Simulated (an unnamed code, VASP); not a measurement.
**Te2Mo (MoTe2) in two plane-wave programs**

One calculation is typed for both programs; each brings its own data sets. How far apart do they land? The cell is generated by rule, not measured, and may not be a known phase. Of the first pair: The structure shown is the start of the unnamed-code relaxation below; VASP solves that cell, so the two are compared at the walk's first step.

Method: plane waves, with VASP 6.6.1 beside it; PBE with D3(BJ), in the unnamed code.

## 1. Set-up

The structure is trigonal, space group R3m (No. 160). The conventional cell has a = 3.520 Å, b = 3.520 Å, c = 20.900 Å, α = 90.00°, β = 90.00°, γ = 120.00°. Te has 3 Mo at 2.72 Å nearest. Nearest to Te lie 3 Mo at 2.72 Å. Mo has 6 Te at 2.72 Å nearest. Farther neighbours and most contacts between anions are not listed.

## 2. The unnamed code: relaxation, PBE with D3(BJ)

The unnamed code runs on its default PAW (the set named soft_2) files.

The two programs are compared at the cell with which this relaxation starts, whose forces are those of its first step.

input.yaml reads:

```yaml
crystal:
  lattice:
    - [3.52, 0.0, 0.0]
    - [-1.76, 3.0484094213, 0.0]
    - [0.0, 0.0, 20.9]
  atoms:
    - { symbol: Te, position: [0.3333333333, 0.6666666667, 0.0] }
    - { symbol: Mo, position: [0.0, 0.0, 0.0866028708] }
    - { symbol: Te, position: [0.3333333333, 0.6666666667, 0.1732057416] }
    - { symbol: Te, position: [0.0, 0.0, 0.3333333333] }
    - { symbol: Mo, position: [0.6666666667, 0.3333333333, 0.4199362041] }
    - { symbol: Te, position: [0.0, 0.0, 0.506539075] }
    - { symbol: Te, position: [0.6666666667, 0.3333333333, 0.6666666667] }
    - { symbol: Mo, position: [0.3333333333, 0.6666666667, 0.7532695375] }
    - { symbol: Te, position: [0.6666666667, 0.3333333333, 0.8398724083] }
kpoints:
  mp_grid: { grid: [8, 8, 2] }
scf:
  occupations: { method: fixed }
  max_iter: 120
hamiltonian:
  xc: pbe
  dispersion: d3bj
output: {}
relax:
  f_tol: 0.01
  max_steps: 40
  cell: { fix: [a, b, angles] }
```

Started as:

```
> dft run input.yaml --threads 4 --pin off --max-ram 10240MiB --backend cpu --events-out ev --progress --plain --runs-dir out
```

Numbers of over 12 decimals in the logs are rounded to 6 here.

Log:

```text
Engine: dft, x86_64-unknown-linux-gnu
Pseudopotentials: kind: paw
Pseudopotential: Te, paw, valence charge 16, recommended cutoff 420 eV (normal), Te.paw
Pseudopotential: Mo, paw, valence charge 14, recommended cutoff 420 eV (normal), Mo.paw
Functional definition: PBE
  parameter kappa = 0.804
  parameter beta = 0.066725
  exchange = pbe_x(kappa = kappa, mu = beta*pi^2/3)
  correlation = pbe_c(beta = beta)
Crystal: 9 atoms, lattice volume = 224.265 Å³
Basis set: ecut = 420 eV, 4359 PW (Γ), exchange–correlation on 48×48×288 points (8 copies of the dense FFT grid, shifted against one another)
Bands: 83, of which v1, the nominal top of the filled ones, is band 69 counted from 1 (68 counted from 0)
Symmetry: 18 space group operations
Space group: R3m (ITA 160), of the structure as read, at distance tolerance 6.1e-5 Å
k-points: 20 of 128 (time reversal used)
Non-local potential: Te, projectors of the file, l = 0: 2, l = 1: 2, l = 2: 2, l = 3: 2
Non-local potential: Mo, projectors of the file, l = 0: 3, l = 1: 2, l = 2: 2, l = 3: 1
PAW form: soft (Blöchl's): semilocal exchange-correlation on the pseudo side does not see the compensation charge
PAW one-centre angular grid: Te, 590 points (default); XC on 64 Gauss nodes
PAW one-centre angular grid: Mo, 590 points (default); XC on 64 Gauss nodes
Initial density: superposition of atomic densities (neutral atoms: chi_scale 0, normalization atom), corrected by the library's trained network
Initial wavefunctions: pseudopotential atomic-orbital guess
Functional: x = pbe(κ = 0.804, μ = 0.219515), c = pbe(β = 0.066725)
SCF iter   1: F=—  HF=-56754.873332 eV  |F-HF|=—  |Δ(HF+E_count)|=         —  Δρ=4.16e-3  dr2=1.11e-2  ethr=1.77e-3  ⟨swp⟩=5.2  Hψ=4917  notcnv=0  defer=189
preconditioner: auto → Resta (q_TF=auto, 2.516 Å⁻¹)  ε∞=7.3  [insulator: Δε(μ)=0.826 eV  Ē_g=7.250 eV  n_scr=70 (ndim 8)  ℏωp=18.2 eV  f_vac=0.017  ε∞_Penn≈7.3]
SCF iter   2: F=—  HF=-56754.884599 eV  |F-HF|=—  |Δ(HF+E_count)|=   1.13e-2  Δρ=2.44e-3  dr2=3.99e-3  ethr=8.07e-6  ⟨swp⟩=2.4  Hψ=2492  notcnv=0  defer=236
SCF iter   3: F=—  HF=-56754.890293 eV  |F-HF|=—  |Δ(HF+E_count)|=   5.69e-3  Δρ=3.15e-4  dr2=5.51e-4  ethr=2.89e-6  ⟨swp⟩=2.0  Hψ=2130  notcnv=0  defer=234
SCF iter   4: F=—  HF=-56754.890262 eV  |F-HF|=—  |Δ(HF+E_count)|=   3.06e-5  Δρ=1.34e-4  dr2=7.20e-5  ethr=3.99e-7  ⟨swp⟩=2.0  Hψ=1862  notcnv=0  defer=222
SCF iter   5: F=—  HF=-56754.890350 eV  |F-HF|=—  |Δ(HF+E_count)|=   8.79e-5  Δρ=5.72e-5  dr2=8.54e-6  ethr=5.22e-8  ⟨swp⟩=2.0  Hψ=1785  notcnv=0  defer=170
SCF iter   6: F=—  HF=-56754.890357 eV  |F-HF|=—  |Δ(HF+E_count)|=   7.05e-6  Δρ=1.25e-5  dr2=7.57e-7  ethr=6.19e-9  ⟨swp⟩=2.0  Hψ=2081  notcnv=0  defer=172
SCF iter   7: F=-56754.890358 eV  HF=-56754.890358 eV  |F-HF|=8.04e-9  |Δ(HF+E_count)|=   3.26e-7  Δρ=4.19e-6  dr2=8.31e-8  ethr=7.25e-11  ⟨swp⟩=3.0  Hψ=5775  notcnv=0
SCF 1 converged in 7 iterations: F = -56754.890358 eV  dr2 = 8.31e-8
  greatest PAW one-centre occupation: 0.998 electrons in one spin orbital (limit 2), on the Mo atom at site 7 (counted from 0), in its partial waves of l = 0
relax step   1: F+E_penalty+E_count = -56754.89035762 eV  Δ(F+E_penalty+E_count) = +0.000e0 eV  max|allowed force component| = 3.619e-2 eV/Å  Δτ_max = 0.0000 Å  P = -0.864 GPa  Ω = 224.265 Å³  fix = [a, b, alpha, beta, gamma]  reactions: a -0.857, b -0.857 GPa  (7 SCF iters, dr2 threshold 1.00e-7 eV, accepted)
[...]
relax step   3: F+E_penalty+E_count = -56754.89318812 eV  Δ(F+E_penalty+E_count) = +2.494e-4 eV  max|allowed force component| = 2.753e-1 eV/Å  Δτ_max = 0.0473 Å  P = +0.715 GPa  Ω = 219.140 Å³  energy of the carried Pulay correction = +1.018e-3 eV  fix = [a, b, alpha, beta, gamma]  reactions: a +0.148, b +0.148 GPa  (6 SCF iters, dr2 threshold 9.00e-7 eV, accepted)
[...]
relax step   4: F+E_penalty+E_count = -56754.90640897 eV  Δ(F+E_penalty+E_count) = -1.322e-2 eV  max|allowed force component| = 1.132e-2 eV/Å  Δτ_max = 0.0156 Å  P = -0.306 GPa  Ω = 219.382 Å³  energy of the carried Pulay correction = +9.696e-4 eV  fix = [a, b, alpha, beta, gamma]  reactions: a -0.515, b -0.515 GPa  (5 SCF iters, dr2 threshold 9.00e-7 eV, accepted)
[...]
relax step   5: F+E_penalty+E_count = -56754.90643448 eV  Δ(F+E_penalty+E_count) = -2.551e-5 eV  max|allowed force component| = 4.410e-4 eV/Å  Δτ_max = 0.0017 Å  P = -0.369 GPa  Ω = 219.648 Å³  energy of the carried Pulay correction = +9.164e-4 eV  fix = [a, b, alpha, beta, gamma]  reactions: a -0.554, b -0.554 GPa  (5 SCF iters, dr2 threshold 3.10e-8 eV, accepted)
[...]
relax step   6: F+E_penalty+E_count = -56754.90545754 eV  Δ(F+E_penalty+E_count) = +9.769e-4 eV  max|allowed force component| = 4.344e-4 eV/Å  Δτ_max = 0.0000 Å  P = -0.368 GPa  Ω = 219.648 Å³  fix = [a, b, alpha, beta, gamma]  reactions: a -0.554, b -0.554 GPa  stress off target by 2.68e-3 GPa on what of the cell is left free  SCF on the basis re-selected at this cell (its energy is not comparable with the rows above)  (6 SCF iters)
basis re-selected at this cell: Δ(F+E_penalty+E_count) = +9.769e-4 eV, ΔP = +0.001 GPa vs the last step (what re-selecting the basis moved, of the pressure what is left beyond the Pulay correction that the steps carried, after the strain that the cell walked since its last selection, with what the two solves' SCF thresholds leave and, on support functions, any second-order correction that the steps lacked; it is no m [...]
SCF converged after 6 iterations
Free energy (F): -56754.905458 eV
Harris-Foulkes:  -56754.905458 eV  (|F-HF|=2.18e-11)
Internal energy: -56754.905458 eV  (E = F + TS)
E sigma→0 (E₀):  -56754.905458 eV
Fermi energy:    13.007993 eV
--- Per-component energies (eV) ---
  E_band       = -1661.202171
  E_kinetic    = 2415.235681
  E_local      = -10489.348057  (includes V_loc(G=0)·N_el)
  E_nonlocal   = -1428.868333
  E_hartree    = 5936.928495
  E_xc         = -1299.580710
  E_vxc        = -1316.684717  (∫ρ·V_xc dr)
  E_paw        = -37580.817625  (= ΣΔE_a)
  E_vpaw       = -2715.393128  (= ΣTr[D̂ρ^β])
  E_aug_tail   = -0.000875  (compensation charges beyond the density's cutoff)
  E_ewald      = -14303.513049
  E_disp       = -4.940984  (pairwise vdW)
  E_smearing   = -0.000000  (= −TS)
  E_closure    = 0.000000  (closes the sum)
  Σ components = -56754.905458   (vs F -56754.905458, Δ=0.00e0)
--- Forces (eV/Å), atoms counted from 1 ---
  atom   1  Te    -0.00000000    -0.00000000     0.00028929
  atom   2  Mo     0.00000000    -0.00000000     0.00014494
  atom   3  Te    -0.00000000    -0.00000000    -0.00043456
  atom   4  Te    -0.00000000    -0.00000000     0.00028929
  atom   5  Mo     0.00000000    -0.00000000     0.00014494
  atom   6  Te     0.00000000    -0.00000000    -0.00043456
  atom   7  Te    -0.00000000    -0.00000000     0.00028929
  atom   8  Mo     0.00000000    -0.00000000     0.00014494
  atom   9  Te     0.00000000    -0.00000000    -0.00043456
  max |Σ_I F_I| component: 9.89e-7 eV/Å
--- Stress (GPa, compression-positive) ---
       -0.553765      -0.000000       0.000000
        0.000000      -0.553765       0.000000
        0.000000       0.000000       0.002683
  P = ⅓ Tr σ = -0.3683 GPa (-3.683 kbar)
--- Relaxed structure (5 steps of the walk, 5 accepted, 1 SCFs on fresh bases) ---
  F+E_penalty+E_count = -56754.90545754 eV   max|allowed force component| = 4.344e-4 eV/Å   (the final SCF, on the basis selected at the relaxed cell)
  cell:  # Å, volume = 219.6478 Å³
    - [3.520000, 0, 0]
    - [-1.760000, 3.048409, 0]
    - [0, 0, 20.469668]
  atoms:
    - { symbol: Te, position: [0.333333, 0.666667, -0.00159664] }
    - { symbol: Mo, position: [0, 0, 0.086528] }
    - { symbol: Te, position: [0.333333, 0.666667, 0.174878] }
    - { symbol: Te, position: [-1.2153180071957412e-18, 0, 0.331737] }
    - { symbol: Mo, position: [0.666667, 0.333333, 0.419861] }
    - { symbol: Te, position: [1.2726281738401653e-18, 0, 0.508211] }
    - { symbol: Te, position: [0.666667, 0.333333, 0.665070] }
    - { symbol: Mo, position: [0.333333, 0.666667, 0.753194] }
    - { symbol: Te, position: [0.666667, 0.333333, 0.841544] }
```

It took 10 s on 4 threads of AMD EPYC 9R45 (Zen 5), shared host; peak memory 0.88 GiB.

In the SCF lines HF is the Harris–Foulkes energy and dr2 the Hartree energy of the density residual, in eV; the loop may stop once dr2 is under the threshold and the program's other checks hold. Hψ counts applications of the Hamiltonian.

## 3. VASP: single point, PBE with D3(BJ), start cell, pair 1

The same cell, functional and mesh now go to VASP, with its own data sets.

Lines of VASP's logs that name or quote its potential files are left out.

INCAR reads:

```
SYSTEM = Te2Mo
PREC = Accurate
ENCUT = 400
EDIFF = 1E-06
NELM = 120
ISMEAR = 0
SIGMA = 0.01
LREAL = .FALSE.
ALGO = Normal
GGA = PE
IVDW = 12
NBANDS = 48
LASPH = .TRUE.
LORBIT = 11
LWAVE = .FALSE.
LCHARG = .FALSE.
ISIF = 2
GGA_COMPAT = .FALSE.
EFERMI = MIDGAP
KPAR = 2
```

POSCAR reads:

```
Te2Mo
1.0
    3.5200000000      0.0000000000      0.0000000000
   -1.7600000000      3.0484090000      0.0000000000
    0.0000000000      0.0000000000     20.9000000000
Te Mo
6 3
Direct
    0.3333333880      0.6666667760      0.0000000000
    0.3333333880      0.6666667760      0.1732057416
    0.0000000000      0.0000000000      0.3333333493
    0.0000000000      0.0000000000      0.5065390909
    0.6666666120      0.3333332240      0.6666666507
    0.6666666120      0.3333332240      0.8398723923
    0.0000000000      0.0000000000      0.0866028708
    0.6666666120      0.3333332240      0.4199362201
    0.3333333880      0.6666667760      0.7532695215
```

KPOINTS reads:

```
Automatic mesh
0
Gamma
8 8 2
0 0 0
```

The projector-augmented-wave data sets are Te and Mo_sv (PBE family, release 64).

Started as:

```
> mpirun -np 2 vasp_std
```

Log:

```text
[banner, memory and clock lines left out]
running    2 mpi-ranks, on    1 nodes
 distrk:  each k-point on    1 cores,    2 groups
 distr:  one band on    1 cores,    1 groups

 POSCAR found type information on POSCAR TeMo
 POSCAR found :  2 types and       9 ions
 LDA part: xc-table for (Slater+PW92), standard interpolation
 POSCAR, INCAR and KPOINTS ok, starting setup
 FFT: planning ... GRIDC
 FFT: planning ... GRID_SOFT
 FFT: planning ... GRID
 WAVECAR not read
 entering main loop
       N       E                     dE             d eps       ncg     rms          rms(c)
DAV:   1     0.513281312166E+03    0.51328E+03   -0.35860E+04  2376   0.118E+03
DAV:   2    -0.227528586271E+02   -0.53603E+03   -0.51759E+03  2384   0.304E+02
DAV:   3    -0.547914449421E+02   -0.32039E+02   -0.31205E+02  2328   0.629E+01
DAV:   4    -0.558021553028E+02   -0.10107E+01   -0.10036E+01  2424   0.106E+01
DAV:   5    -0.558324469723E+02   -0.30292E-01   -0.30277E-01  2568   0.192E+00    0.264E+01
DAV:   6    -0.546797225937E+02    0.11527E+01   -0.10660E+01  2216   0.143E+01    0.111E+01
DAV:   7    -0.546909414486E+02   -0.11219E-01   -0.95498E+00  2088   0.122E+01    0.806E+00
DAV:   8    -0.539430633966E+02    0.74788E+00   -0.23029E+00  2240   0.621E+00    0.406E+00
DAV:   9    -0.539534491715E+02   -0.10386E-01   -0.51049E-01  2424   0.269E+00    0.172E+00
DAV:  10    -0.539341403146E+02    0.19309E-01   -0.85812E-02  2312   0.132E+00    0.469E-01
DAV:  11    -0.539352746376E+02   -0.11343E-02   -0.67872E-03  2368   0.345E-01    0.338E-01
DAV:  12    -0.539350246014E+02    0.25004E-03   -0.11904E-03  2440   0.128E-01    0.194E-01
DAV:  13    -0.539349736786E+02    0.50923E-04   -0.10522E-04  2416   0.417E-02    0.204E-01
DAV:  14    -0.539349458859E+02    0.27793E-04   -0.92477E-05  2320   0.362E-02    0.826E-02
DAV:  15    -0.539349366486E+02    0.92373E-05   -0.25694E-05  2480   0.212E-02    0.493E-02
DAV:  16    -0.539349363511E+02    0.29748E-06   -0.94051E-07  1432   0.439E-03
   1 F= -.58773087E+02 E0= -.58773087E+02  d E =0.000000E+00
```

Hardware: 2 MPI ranks of Intel Xeon Platinum 8488C (Sapphire Rapids), shared host.

OUTCAR, selected parts (step 3):

```text
ion  position               nearest neighbor table
   1  0.333  0.667  0.000-   7 2.72   7 2.72   7 2.72   2 3.62
   2  0.333  0.667  0.173-   7 2.72   7 2.72   7 2.72   1 3.62
   3  0.000  0.000  0.333-   8 2.72   8 2.72   8 2.72   4 3.62
   4  0.000  0.000  0.507-   8 2.72   8 2.72   8 2.72   3 3.62
   5  0.667  0.333  0.667-   9 2.72   9 2.72   9 2.72   6 3.62
   6  0.667  0.333  0.840-   9 2.72   9 2.72   9 2.72   5 3.62
   7  0.000  0.000  0.087-   1 2.72   2 2.72   1 2.72   2 2.72   1 2.72   2 2.72
   8  0.667  0.333  0.420-   3 2.72   4 2.72   3 2.72   4 2.72   3 2.72   4 2.72
   9  0.333  0.667  0.753-   5 2.72   6 2.72   5 2.72   6 2.72   5 2.72   6 2.72

  LATTYP: Found a hexagonal cell.
 ALAT       =     3.5200000000
 C/A-ratio  =     5.9375000000

 Subroutine GETGRP returns: Found  6 space group operations
 (whereof  6 operations were pure point group operations)

The static configuration has the point symmetry C_3v.

 Found     20 irreducible k-points:

   k-points           NKPTS =     20   k-points in BZ     NKDIM =     20   number of bands    NBANDS=     48

   dimension x,y,z NGX =    24 NGY =   24 NGZ =  140
   dimension x,y,z NGXF=    48 NGYF=   48 NGZF=  280

   ENCUT  =  400.0 eV  29.40 Ry    5.42 a.u.   5.74  5.74 34.08*2*pi/ulx,y,z

   NELECT =      78.0000    total number of electrons

 k-points in reciprocal lattice and weights: Automatic mesh
   0.00000000  0.00000000  0.00000000       0.008
   0.12500000 -0.00000000  0.00000000       0.047
   0.25000000 -0.00000000  0.00000000       0.047
   0.37500000  0.00000000  0.00000000       0.047
   0.50000000 -0.00000000  0.00000000       0.023
   0.12500000  0.12500000  0.00000000       0.047
   0.25000000  0.12500000  0.00000000       0.094
   0.37500000  0.12500000  0.00000000       0.094
   0.25000000  0.25000000  0.00000000       0.047
[...]
0.25000000  0.25000000  0.50000000       0.047
   0.37500000  0.25000000  0.50000000       0.047

 average (electrostatic) potential at core
       1 -86.1404       2 -86.1434       3 -86.1405       4 -86.1435       5 -86.1405
       6 -86.1434       7 -73.3810       8 -73.3811       9 -73.3811

 E-fermi :   8.6176

 k-point     1 :       0.0000    0.0000    0.0000
  band No.  band energies     occupation
    ...
     35       7.1715      2.00000
     36       7.1715      2.00000
     37       7.8991      2.00000
     38       8.1741      2.00000
     39       8.1742      2.00000
     40      11.0332      0.00000
     41      11.0332      0.00000
     42      11.1478      0.00000
     43      11.1478      0.00000
     44      11.1478      0.00000
    ...

 k-point     2 :       0.1250   -0.0000    0.0000
  band No.  band energies     occupation
    ...
     35       7.0983      2.00000
     36       7.1595      2.00000
     37       7.9877      2.00000
     38       7.9948      2.00000
     39       8.0978      2.00000
     40      10.3791      0.00000
     41      10.4132      0.00000
     42      10.4450      0.00000
     43      10.5642      0.00000
     44      10.5752      0.00000
    ...

 k-point     3 :       0.2500   -0.0000    0.0000
  band No.  band energies     occupation
    ...
     35       7.0464      2.00000
     36       7.0674      2.00000
     37       7.3284      2.00000
     38       7.3462      2.00000
     39       7.4170      2.00000
     40       9.3303      0.00000
     41       9.6848      0.00000
     42       9.8002      0.00000
     43      10.0358      0.00000
     44      10.2474      0.00000
    ...

 Edisp (eV)   -4.83815

  Total      -1.53476    -1.53476    -1.45789    -0.00000     0.00000    -0.00000
  in kB     -10.96448   -10.96448   -10.41536    -0.00000     0.00000    -0.00000
  external pressure =      -10.78 kB  Pullay stress =        0.00 kB

  energy-cutoff  :      400.00
  volume of cell :      224.27
      direct lattice vectors                 reciprocal lattice vectors
     3.520000000  0.000000000  0.000000000     0.284090909  0.164019986  0.000000000
    -1.760000000  3.048409000  0.000000000     0.000000000  0.328039971  0.000000000
     0.000000000  0.000000000 20.900000000     0.000000000  0.000000000  0.047846890

 POSITION                                       TOTAL-FORCE (eV/Angst)
 -----------------------------------------------------------------------------------
      0.00000      2.03227      0.00000         0.000000      0.000000     -0.012911
      0.00000      2.03227      3.62000         0.000000      0.000000      0.049486
      0.00000      0.00000      6.96667         0.000000      0.000000     -0.012911
      0.00000      0.00000     10.58667         0.000000      0.000000      0.049486
      1.76000      1.01614     13.93333         0.000000      0.000000     -0.012911
      1.76000      1.01614     17.55333         0.000000      0.000000      0.049486
      0.00000      0.00000      1.81000        -0.000000     -0.000000     -0.036575
      1.76000      1.01614      8.77667        -0.000000     -0.000000     -0.036575
      0.00000      2.03227     15.74333        -0.000000     -0.000000     -0.036575
 -----------------------------------------------------------------------------------
    total drift:                                0.000001     -0.000025     -0.000792

  FREE ENERGIE OF THE ION-ELECTRON SYSTEM (eV)
  ---------------------------------------------------
  free  energy   TOTEN  =       -58.7730865313 eV

  energy  without entropy=      -58.7730865313  energy(sigma->0) =      -58.77308653

 total charge
# of ion       s       p       d       tot
------------------------------------------
    1        1.387   1.977   0.064   3.427
    2        1.387   1.976   0.064   3.427
    3        1.387   1.977   0.064   3.427
    4        1.387   1.976   0.064   3.427
    5        1.387   1.977   0.064   3.427
    6        1.387   1.976   0.064   3.427
    7        2.254   6.146   3.984  12.383
    8        2.254   6.146   3.984  12.383
    9        2.254   6.146   3.984  12.383
--------------------------------------------------
tot         15.083  30.295  12.335  57.713

[... 3 further parts left out ...]
```

This run has no spin polarisation, so a moment on Mo, if there is one, isn't seen.

[end of part 1 of 2]

[Lines on the potential files, build, host, timing and source positions are cut from VASP's logs without a mark.]

[Logs are printed without paths, hosts, clocks, repeated set-up lines and the standing remarks that a program may print on its own settings, such as how far it seeks lower states.]

[Hosts, paths, dates, database ids (printed as entryN), source tags and the programs' standing remarks are cut or masked in the printed files.]

[VASP runs that did not converge can be left out without a line of their own.]
